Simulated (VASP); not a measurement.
**A VASP 6.6.1 single-point calculation on CaTiN2**

INCAR

```
ISMEAR = -1
LWAVE = .FALSE.
LREAL = .FALSE.
SIGMA = 0.02
NSW = 0
PREC = High
NELM = 51
IBRION = -1
ISIF = 2
ENCUT = 520
LASPH = .FALSE.
LCHARG = .FALSE.
EDIFF = 1E-7
NBANDS = 24
GGA = PE
```

KPOINTS

```
KPOINTS created by Atomic Simulation Environment
0
Gamma
12 12 4
0 0 0
```

POSCAR

```
Ca Ti N
 1.0000000000000000
     3.3885364077981142    0.0000000000000000    0.0000000000000000
    -1.6942682038990571    2.9345586108016333    0.0000000000000000
     0.0000000000000000    0.0000000000000000    5.8173264995000000
 Ca  Ti  N
   1   1   2
Cartesian
 -0.0000000000000001  1.9563724072010891 -0.0314488219093816
  1.6942682038990575  0.9781862036005445  3.0077054786635977
 -0.0000000000000001  1.9563724072010891  2.4334214938043681
  1.6942682038990575  0.9781862036005445  4.7706432224029500
```

The recommended PBE PAW datasets give the neutral cell 32 valence electrons.

Command

```
mpirun -np 1 vasp_std
```

OSZICAR

```
N       E                     dE             d eps       ncg     rms          rms(c)
DAV:   1     0.357652468654E+03    0.35765E+03   -0.16161E+04  3312   0.145E+03
DAV:   2     0.282427337695E+01   -0.35483E+03   -0.33349E+03  3552   0.437E+02
DAV:   3    -0.394723192395E+02   -0.42297E+02   -0.41600E+02  5672   0.130E+02
DAV:   4    -0.418008597769E+02   -0.23285E+01   -0.23250E+01  4456   0.278E+01
DAV:   5    -0.419107501144E+02   -0.10989E+00   -0.10989E+00  4728   0.550E+00    0.232E+01
DAV:   6    -0.320509432102E+02    0.98598E+01   -0.63060E+01  4608   0.635E+01    0.124E+01
DAV:   7    -0.316602654287E+02    0.39068E+00   -0.17995E+01  4480   0.384E+01    0.806E+00
DAV:   8    -0.312710559962E+02    0.38921E+00   -0.99727E-01  4216   0.920E+00    0.490E+00
DAV:   9    -0.313005258853E+02   -0.29470E-01   -0.99963E-01  4976   0.113E+01    0.340E+00
DAV:  10    -0.311820277186E+02    0.11850E+00   -0.20329E-01  4360   0.442E+00    0.160E+00
DAV:  11    -0.311570617868E+02    0.24966E-01   -0.72012E-02  4624   0.282E+00    0.485E-01
DAV:  12    -0.311549672749E+02    0.20945E-02   -0.14275E-02  4488   0.756E-01    0.174E-01
DAV:  13    -0.311552771007E+02   -0.30983E-03   -0.13983E-03  4704   0.353E-01    0.886E-02
DAV:  14    -0.311553016993E+02   -0.24599E-04   -0.62067E-04  4072   0.191E-01    0.538E-02
DAV:  15    -0.311552794617E+02    0.22238E-04   -0.92440E-05  4512   0.590E-02    0.208E-02
DAV:  16    -0.311552741093E+02    0.53525E-05   -0.26514E-05  4872   0.424E-02    0.413E-03
DAV:  17    -0.311552749381E+02   -0.82878E-06   -0.23492E-06  4392   0.125E-02    0.522E-03
DAV:  18    -0.311552745446E+02    0.39348E-06   -0.71812E-07  3888   0.786E-03    0.155E-03
DAV:  19    -0.311552744764E+02    0.68186E-07   -0.14525E-07  2968   0.263E-03
   1 F= -.31155274E+02 E0= -.31155274E+02  d E =-.755325E-14
```

From OUTCAR

```
k-points           NKPTS =     69   k-points in BZ     NKDIM =     69   number of bands    NBANDS=     24

   NELECT =      32.0000    total number of electrons

   dimension x,y,z NGX =    28 NGY =   28 NGZ =   48
   dimension x,y,z NGXF=    36 NGYF=   36 NGZF=   64

  energy-cutoff  :      520.00
  volume of cell :       57.85
      direct lattice vectors                 reciprocal lattice vectors
     3.388536408  0.000000000  0.000000000     0.295112662  0.170383375  0.000000000
    -1.694268204  2.934558611  0.000000000     0.000000000  0.340766750  0.000000000
     0.000000000  0.000000000  5.817326500     0.000000000  0.000000000  0.171900271

 k-points in reciprocal lattice and weights: KPOINTS created by Atomic Simulation Env
   0.00000000  0.00000000  0.00000000       0.002
   0.08333333  0.00000000  0.00000000       0.010
   0.16666667  0.00000000  0.00000000       0.010
   0.25000000  0.00000000  0.00000000       0.010
   0.33333333  0.00000000  0.00000000       0.010
   0.41666667  0.00000000  0.00000000       0.010
   0.50000000  0.00000000  0.00000000       0.005
   0.08333333  0.08333333  0.00000000       0.010
   ...

 E-fermi :   4.5540

 k-point     1 :       0.0000    0.0000    0.0000
  band No.  band energies     occupation
      1     -51.9526      2.00000
      2     -34.2879      2.00000
      3     -28.2857      2.00000
      4     -28.1720      2.00000
      5     -28.1720      2.00000
      6     -15.4947      2.00000
      7     -15.2186      2.00000
      8     -15.2186      2.00000
      9      -8.9689      2.00000
     10      -7.5305      2.00000
     11       1.4951      2.00000
     12       1.5031      2.00000
     13       1.5031      2.00000
     14       1.8431      2.00000
     15       3.1093      2.00000
     16       3.1093      2.00000
     17       7.0771      0.00000
     18       7.0771      0.00000
     19       7.2008      0.00000
     20       8.5289      0.00000
     21       9.9510      0.00000
     22       9.9510      0.00000
     23      10.8721      0.00000
     24      10.8721      0.00000

 k-point     2 :       0.0833    0.0000    0.0000
  band No.  band energies     occupation
      1     -51.9516      2.00000
      2     -34.2829      2.00000
      3     -28.2844      2.00000
      4     -28.1829      2.00000
      5     -28.1745      2.00000
      6     -15.4910      2.00000
      7     -15.2632      2.00000
      8     -15.2277      2.00000
      9      -8.9151      2.00000
     10      -7.5046      2.00000
     11       1.4099      2.00000
     12       1.5453      2.00000
     13       1.5562      2.00000
     14       1.8932      2.00000
     15       3.0126      2.00000
     16       3.1169      2.00000
     17       6.9656      0.00000
     18       7.0853      0.00000
     19       7.3773      0.00000
     20       8.5383      0.00000
     21       9.8880      0.00000
     22       9.9098      0.00000
     23      10.5998      0.00000
     24      10.8594      0.00000

 ...

  Total        2.8236598      2.8236598      1.1374395      0.0000000      0.0000000      0.0000000
  in kB       78.2068104     78.2068104     31.5036246      0.0000000      0.0000000      0.0000000
  external PRESSURE =      62.6390818 kB  Pullay stress =       0.0000000 kB

 POSITION                                       TOTAL-FORCE (eV/Angst)
 -----------------------------------------------------------------------------------
      0.00000      1.95637      5.78588        -0.000000      0.000000      0.075496
      1.69427      0.97819      3.00771         0.000000     -0.000000     -0.353510
      0.00000      1.95637      2.43342         0.000000     -0.000000     -0.006551
      1.69427      0.97819      4.77064        -0.000000     -0.000000      0.284565
 -----------------------------------------------------------------------------------
    total drift:                               -0.000001     -0.000003     -0.000845

  FREE ENERGIE OF THE ION-ELECTRON SYSTEM (eV)
  ---------------------------------------------------
  free  energy   TOTEN  =       -31.1552744764 eV

  energy  without entropy=      -31.1552744764  energy(sigma->0) =      -31.15527448
```

It converged. Results: gap between bands v and c on the k mesh 1.74 eV; least direct gap on the k mesh 1.76 eV; pressure 6.3 GPa; largest force 0.35 eV/Å. Band v is the last that the valence electrons fill when counted band by band, and c is the next.

On sound settings PBE gives a gap of 1.74 eV on its mesh and a pressure of 6.3 GPa for the intended cell.

The run took about 100 s on one core of a shared host (Intel Xeon Platinum 8488C) and held 0.21 GiB at most.
